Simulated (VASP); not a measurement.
Wanted: the native input for a VASP 6.6.1 run.

| Quantity | Value |
| --- | --- |
| Task | single point |
| Functional | PBE |
| Dispersion | D3(BJ) |
| Potentials or basis | VASP PAW PBE potentials, release 64 (S, O) |
| Cutoff | 520 eV |
| k mesh | 1 × 1 × 1 |
| Occupations | fermi-dirac, width 0.02 eV |
| Spin | no spin polarisation |
| Dipole correction | no |
| Further INCAR settings | LREAL = Auto; ALGO = Normal; EDIFF = 1e-06; NBANDS = 69 |

The structure of SO2 lies in POSCAR:

```
SO2
1.0
    7.0820280000      0.0000000000      0.0000000000
    0.0000000000      7.0820280000      0.0000000000
    0.0000000000      0.0000000000      7.0820280000
S O
6 12
Direct
    0.7034284530      0.2687224620      0.5569026273
    0.4017634497      0.4175357680      0.9276580098
    0.1958760965      1.0682956916      0.5287468505
    0.0284523021      0.0577376989      1.0006879385
   -0.0384211980      0.5724066609      0.2579487119
    0.7004632007      0.7806097350      0.7534423755
    0.8442638182      0.1671413894      0.4400999262
    0.6544029479      0.4454797411      0.4690181965
    0.5484445981      0.5256827564      1.0213458631
    0.3144297086      0.5042905789      0.7622392908
    0.3913991868      1.1253556185      0.4991366880
    0.1503241727      0.8739445820      0.4831808064
   -0.0259953787      0.1963703052      0.8597960923
    0.2223656840     -0.0046173215      0.9711624975
   -0.1343824114      0.7623663730      0.3007189466
    0.0748938016      0.5464536429      0.0886469243
    0.6472439815      0.9307362241      0.8795785614
    0.8950261140      0.7080175340      0.7496440285
```

The cell was built by a generator and needn't be a form met in nature.

One way to write it, as run:

INCAR

```
SYSTEM = SO2
ALGO     = Normal         ! electronic algorithm
EDIFF    = 1E-6           ! SCF threshold, eV
ENCUT    = 520            ! plane-wave cutoff, eV
GGA      = PE             ! functional
ISIF     = 2              ! what is computed and relaxed
ISMEAR   = -1             ! smearing method
IVDW     = 12             ! dispersion correction
LASPH    = .TRUE.         ! aspherical terms in the spheres
LCHARG   = .FALSE.        ! write CHGCAR
LREAL    = Auto         
LWAVE    = .FALSE.        ! write WAVECAR
NBANDS   = 69             ! bands
NELM     = 100            ! most SCF steps
PREC     = Accurate       ! precision mode
SIGMA    = 0.02           ! smearing width, eV
```

KPOINTS

```
k-points
0
G
  1 1 1
  0 0 0
```

Potentials or basis: VASP PAW PBE potentials, release 64 (S, O).

Command:

```sh
$ cat potpaw_PBE.64/S/POTCAR potpaw_PBE.64/O/POTCAR > POTCAR
$ mpirun -np 1 vasp_gam > vasp.out
```

It gave:

```yaml
Pressure: 0.1 GPa
Largest_force: 4.017 eV/Å
Band_gap_on_the_k_mesh: 2.59 eV, direct
Dispersion_energy_per_atom: -0.097 eV
```

It took 30 s on 1 thread of Intel(R) Xeon(R) 6975P-C (Granite Rapids) (shared host), peak memory 0.36 GiB.
